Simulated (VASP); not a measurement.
Level of theory: LDA (Ceperley-Alder, Perdew-Zunger), VASP's LDA PAW potentials (set 64) (plane waves; VASP).

VASP ran on this input.

QPOINTS:
```
k-points along high-symmetry lines
13
Line-mode
Cartesian
  0.000000   0.000000   0.000000 ! GAMMA
  0.000000   0.179314   0.000000 ! X

  0.000000   0.179314   0.000000 ! X
  0.044829   0.179314   0.044829 ! U

  0.134486   0.134486   0.000000 ! K
  0.000000   0.000000   0.000000 ! GAMMA

  0.000000   0.000000   0.000000 ! GAMMA
  0.089657   0.089657   0.089657 ! L

  0.089657   0.089657   0.089657 ! L
  0.089657   0.179314   0.000000 ! W

  0.089657   0.179314   0.000000 ! W
  0.000000   0.179314   0.000000 ! X
```

### INCAR
```
# general
SYSTEM           = Ge
PREC             = Accurate
ENCUT            = 400
LREAL            = .FALSE.
LASPH            = .TRUE.

# electronic loop
EDIFF            = 1E-7
NELM             = 100
ALGO             = Normal
LMAXMIX          = 4

# smearing
ISMEAR           = 0
SIGMA            = 0.05

# ions
IBRION           = 6
NSW              = 1
ISIF             = 2
POTIM            = 0.015
NFREE            = 2

# output
LWAVE            = .FALSE.
LCHARG           = .FALSE.

# other
LPHON_DISPERSION = .TRUE.
```

**KPOINTS**
```
Regular mesh
0
Gamma
 2 2 2
0 0 0
```

File POSCAR:
```
Ge
1
    0.0000000000     8.3651952816     8.3651952816
    8.3651952816     0.0000000000     8.3651952816
    8.3651952816     8.3651952816     0.0000000000
Ge
54
Direct
  0.0000000000   0.0000000000   0.0000000000
  0.0000000000   0.0000000000   0.3333333333
  0.0000000000   0.0000000000   0.6666666667
  0.0000000000   0.3333333333   0.0000000000
  0.0000000000   0.3333333333   0.3333333333
  0.0000000000   0.3333333333   0.6666666667
  0.0000000000   0.6666666667   0.0000000000
  0.0000000000   0.6666666667   0.3333333333
  0.0000000000   0.6666666667   0.6666666667
  0.3333333333   0.0000000000   0.0000000000
  0.3333333333   0.0000000000   0.3333333333
  0.3333333333   0.0000000000   0.6666666667
  0.3333333333   0.3333333333   0.0000000000
  0.3333333333   0.3333333333   0.3333333333
  0.3333333333   0.3333333333   0.6666666667
  0.3333333333   0.6666666667   0.0000000000
  0.3333333333   0.6666666667   0.3333333333
  0.3333333333   0.6666666667   0.6666666667
  0.6666666667   0.0000000000   0.0000000000
  0.6666666667   0.0000000000   0.3333333333
  0.6666666667   0.0000000000   0.6666666667
  0.6666666667   0.3333333333   0.0000000000
  0.6666666667   0.3333333333   0.3333333333
  0.6666666667   0.3333333333   0.6666666667
  0.6666666667   0.6666666667   0.0000000000
  0.6666666667   0.6666666667   0.3333333333
  0.6666666667   0.6666666667   0.6666666667
  0.0833333333   0.0833333333   0.0833333333
  0.0833333333   0.0833333333   0.4166666667
  0.0833333333   0.0833333333   0.7500000000
  0.0833333333   0.4166666667   0.0833333333
  0.0833333333   0.4166666667   0.4166666667
  0.0833333333   0.4166666667   0.7500000000
  0.0833333333   0.7500000000   0.0833333333
  0.0833333333   0.7500000000   0.4166666667
  0.0833333333   0.7500000000   0.7500000000
  0.4166666667   0.0833333333   0.0833333333
  0.4166666667   0.0833333333   0.4166666667
  0.4166666667   0.0833333333   0.7500000000
  0.4166666667   0.4166666667   0.0833333333
  0.4166666667   0.4166666667   0.4166666667
  0.4166666667   0.4166666667   0.7500000000
  0.4166666667   0.7500000000   0.0833333333
  0.4166666667   0.7500000000   0.4166666667
  0.4166666667   0.7500000000   0.7500000000
  0.7500000000   0.0833333333   0.0833333333
  0.7500000000   0.0833333333   0.4166666667
  0.7500000000   0.0833333333   0.7500000000
  0.7500000000   0.4166666667   0.0833333333
  0.7500000000   0.4166666667   0.4166666667
  0.7500000000   0.4166666667   0.7500000000
  0.7500000000   0.7500000000   0.0833333333
  0.7500000000   0.7500000000   0.4166666667
  0.7500000000   0.7500000000   0.7500000000
```

POTCAR, in this order: Ge_d (LDA.64 set). Program: vasp_std.

The resulting files:

### OSZICAR
```
       N       E                     dE             d eps       ncg     rms          rms(c)
DAV:   1     0.118763376108E+05    0.11876E+05   -0.24794E+05  2726   0.408E+03
DAV:   2     0.240662509894E+04   -0.94697E+04   -0.91823E+04  2718   0.930E+02
DAV:   3     0.102330989576E+03   -0.23043E+04   -0.21773E+04  2758   0.268E+02
DAV:   4    -0.259234715532E+03   -0.36157E+03   -0.34111E+03  3039   0.107E+02
DAV:   5    -0.283787128512E+03   -0.24552E+02   -0.24041E+02  3052   0.277E+01    0.194E+01
DAV:   6    -0.280861281023E+03    0.29258E+01   -0.86511E+00  3044   0.452E+00    0.102E+01
DAV:   7    -0.279131218780E+03    0.17301E+01   -0.22707E+00  3556   0.207E+00    0.135E+00
DAV:   8    -0.279130259582E+03    0.95920E-03   -0.18504E-01  3252   0.622E-01    0.599E-01
DAV:   9    -0.279133798049E+03   -0.35385E-02   -0.52725E-03  3028   0.134E-01    0.816E-02
DAV:  10    -0.279133724473E+03    0.73576E-04   -0.20894E-04  3916   0.239E-02    0.405E-02
DAV:  11    -0.279133736718E+03   -0.12245E-04   -0.27632E-05  3020   0.638E-03    0.419E-03
DAV:  12    -0.279133737336E+03   -0.61799E-06   -0.21059E-06  2508   0.242E-03    0.395E-03
DAV:  13    -0.279133737344E+03   -0.89640E-08   -0.11345E-07  1900   0.844E-04
   1 F= -.27913374E+03 E0= -.27913350E+03  d E =-.474582E-03
 Found     1 degrees of freedom:
       N       E                     dE             d eps       ncg     rms          rms(c)
DAV:   1    -0.279130748266E+03    0.29891E-02   -0.10039E+00  4956   0.165E+00    0.780E-02
DAV:   2    -0.279132337554E+03   -0.15893E-02   -0.16518E-02  6212   0.333E-01    0.370E-02
DAV:   3    -0.279132364728E+03   -0.27173E-04   -0.57481E-04  5460   0.193E-01    0.201E-02
DAV:   4    -0.279132364344E+03    0.38344E-06   -0.93965E-05  5476   0.128E-01    0.862E-03
DAV:   5    -0.279132369194E+03   -0.48500E-05   -0.64376E-05  5028   0.449E-02    0.327E-03
DAV:   6    -0.279132370794E+03   -0.15993E-05   -0.18929E-05  5244   0.240E-02    0.237E-03
DAV:   7    -0.279132371067E+03   -0.27346E-06   -0.42190E-06  4844   0.171E-02    0.138E-03
DAV:   8    -0.279132371095E+03   -0.27474E-07   -0.71501E-07  4524   0.840E-03
   2 F= -.27913237E+03 E0= -.27913213E+03  d E =-.478943E-03
       N       E                     dE             d eps       ncg     rms          rms(c)
DAV:   1    -0.279126782085E+03    0.55890E-02   -0.32836E+00  4956   0.294E+00    0.151E-01
DAV:   2    -0.279132222396E+03   -0.54403E-02   -0.57041E-02  6276   0.679E-01    0.733E-02
DAV:   3    -0.279132334107E+03   -0.11171E-03   -0.24527E-03  5500   0.411E-01    0.385E-02
DAV:   4    -0.279132342260E+03   -0.81521E-05   -0.42710E-04  5308   0.213E-01    0.158E-02
DAV:   5    -0.279132362762E+03   -0.20502E-04   -0.26308E-04  5076   0.101E-01    0.661E-03
DAV:   6    -0.279132368971E+03   -0.62087E-05   -0.77270E-05  5236   0.572E-02    0.413E-03
DAV:   7    -0.279132370381E+03   -0.14098E-05   -0.18810E-05  5540   0.323E-02    0.242E-03
DAV:   8    -0.279132370757E+03   -0.37655E-06   -0.50472E-06  5164   0.160E-02    0.881E-04
DAV:   9    -0.279132371196E+03   -0.43865E-06   -0.45199E-06  4220   0.109E-02    0.961E-04
DAV:  10    -0.279132371181E+03    0.14494E-07   -0.28352E-07  3572   0.663E-03
   3 F= -.27913237E+03 E0= -.27913213E+03  d E =-.478947E-03
```

### OUTCAR
```
------------------------ aborting loop because EDIFF is reached ----------------------------------------
  FORCE on cell =-STRESS in cart. coord.  units (eV):
  Direction    XX          YY          ZZ          XY          YZ          ZX
  --------------------------------------------------------------------------------------
  Total       10.6383661     10.6421216     10.6421216     -0.0000000     -0.1402483      0.0000000
  in kB       14.5588565     14.5639960     14.5639960     -0.0000000     -0.1919331      0.0000000
  external PRESSURE =      14.5622829 kB  Pullay stress =       0.0000000 kB
  volume of cell :     1170.73
      direct lattice vectors                 reciprocal lattice vectors
     0.000000000  8.365195282  8.365195282    -0.059771468  0.059771468  0.059771468
     8.365195282  0.000000000  8.365195282     0.059771468 -0.059771468  0.059771468
     8.365195282  8.365195282  0.000000000     0.059771468  0.059771468 -0.059771468
 POSITION                                       TOTAL-FORCE (eV/Angst)
 -----------------------------------------------------------------------------------
     -0.01500      0.00000      0.00000         0.186812     -0.000000     -0.000000
      2.78840      2.78840      0.00000        -0.002860     -0.003497     -0.001003
      5.57680      5.57680      0.00000        -0.002163     -0.002806      0.001127
      2.78840      0.00000      2.78840        -0.002860     -0.001003     -0.003497
      5.57680      2.78840      2.78840        -0.000998     -0.000463     -0.000463
      8.36520      5.57680      2.78840         0.007157      0.001441     -0.001441
      5.57680      0.00000      5.57680        -0.002163      0.001127     -0.002806
      8.36520      2.78840      5.57680         0.007157     -0.001441      0.001441
     11.15359      5.57680      5.57680        -0.000319     -0.001133     -0.001133
      0.00000      2.78840      2.78840         0.007228      0.000677      0.000677
      2.78840      5.57680      2.78840        -0.000263     -0.001193      0.001193
      5.57680      8.36520      2.78840        -0.002163     -0.001127      0.002806
      2.78840      2.78840      5.57680        -0.000263      0.001193     -0.001193
      5.57680      5.57680      5.57680        -0.000998      0.000463      0.000463
      8.36520      8.36520      5.57680        -0.000726      0.000005     -0.001822
      5.57680      2.78840      8.36520        -0.002163      0.002806     -0.001127
      8.36520      5.57680      8.36520        -0.000726     -0.001822      0.000005
     11.15359      8.36520      8.36520         0.001131     -0.000000      0.000000
      0.00000      5.57680      5.57680         0.007228     -0.000677     -0.000677
      2.78840      8.36520      5.57680        -0.002860      0.001003      0.003497
      5.57680     11.15359      5.57680        -0.000924     -0.000516      0.000516
      2.78840      5.57680      8.36520        -0.002860      0.003497      0.001003
      5.57680      8.36520      8.36520        -0.002512      0.000000      0.000000
      8.36520     11.15359      8.36520        -0.000726      0.001822     -0.000005
      5.57680      5.57680     11.15359        -0.000924      0.000516     -0.000516
      8.36520      8.36520     11.15359        -0.000726     -0.000005      0.001822
     11.15359     11.15359     11.15359        -0.000319      0.001133      0.001133
      1.39420      1.39420      1.39420        -0.046451     -0.032800     -0.032800
      4.18260      4.18260      1.39420        -0.000188      0.000360     -0.001823
      6.97100      6.97100      1.39420        -0.046397     -0.033375      0.033375
      4.18260      1.39420      4.18260        -0.000188     -0.001823      0.000360
      6.97100      4.18260      4.18260        -0.003355     -0.000000      0.000000
      9.75939      6.97100      4.18260         0.001271      0.000990      0.000734
      6.97100      1.39420      6.97100        -0.046397      0.033375     -0.033375
      9.75939      4.18260      6.97100         0.001271      0.000734      0.000990
     12.54779      6.97100      6.97100         0.000086      0.000316      0.000316
      1.39420      4.18260      4.18260        -0.006930     -0.000000      0.000000
      4.18260      6.97100      4.18260        -0.000188      0.001823     -0.000360
      6.97100      9.75939      4.18260         0.000533      0.001720     -0.000640
      4.18260      4.18260      6.97100        -0.000188     -0.000360      0.001823
      6.97100      6.97100      6.97100         0.000887      0.000509      0.000509
      9.75939      9.75939      6.97100         0.000166     -0.000213      0.000213
      6.97100      4.18260      9.75939         0.000533     -0.000640      0.001720
      9.75939      6.97100      9.75939         0.000166      0.000213     -0.000213
     12.54779      9.75939      9.75939         0.000086     -0.000316     -0.000316
      1.39420      6.97100      6.97100        -0.046451      0.032800      0.032800
      4.18260      9.75939      6.97100         0.000179      0.001055     -0.001055
      6.97100     12.54779      6.97100         0.000533      0.000640     -0.001720
      4.18260      6.97100      9.75939         0.000179     -0.001055      0.001055
      6.97100      9.75939      9.75939         0.000887     -0.000509     -0.000509
      9.75939     12.54779      9.75939         0.001271     -0.000734     -0.000990
      6.97100      6.97100     12.54779         0.000533     -0.001720      0.000640
      9.75939      9.75939     12.54779         0.001271     -0.000990     -0.000734
     12.54779     12.54779     12.54779         0.000683     -0.000000      0.000000
 -----------------------------------------------------------------------------------
    total drift:                                0.001660     -0.000002     -0.000002
  FREE ENERGIE OF THE ION-ELECTRON SYSTEM (eV)
  ---------------------------------------------------
  free  energy   TOTEN  =      -279.1323711812 eV

  energy  without entropy=     -279.1318922346  energy(sigma->0) =     -279.13213171
```
(Selected blocks of OUTCAR.)

The cell is a supercell, built from Ge (diamond).
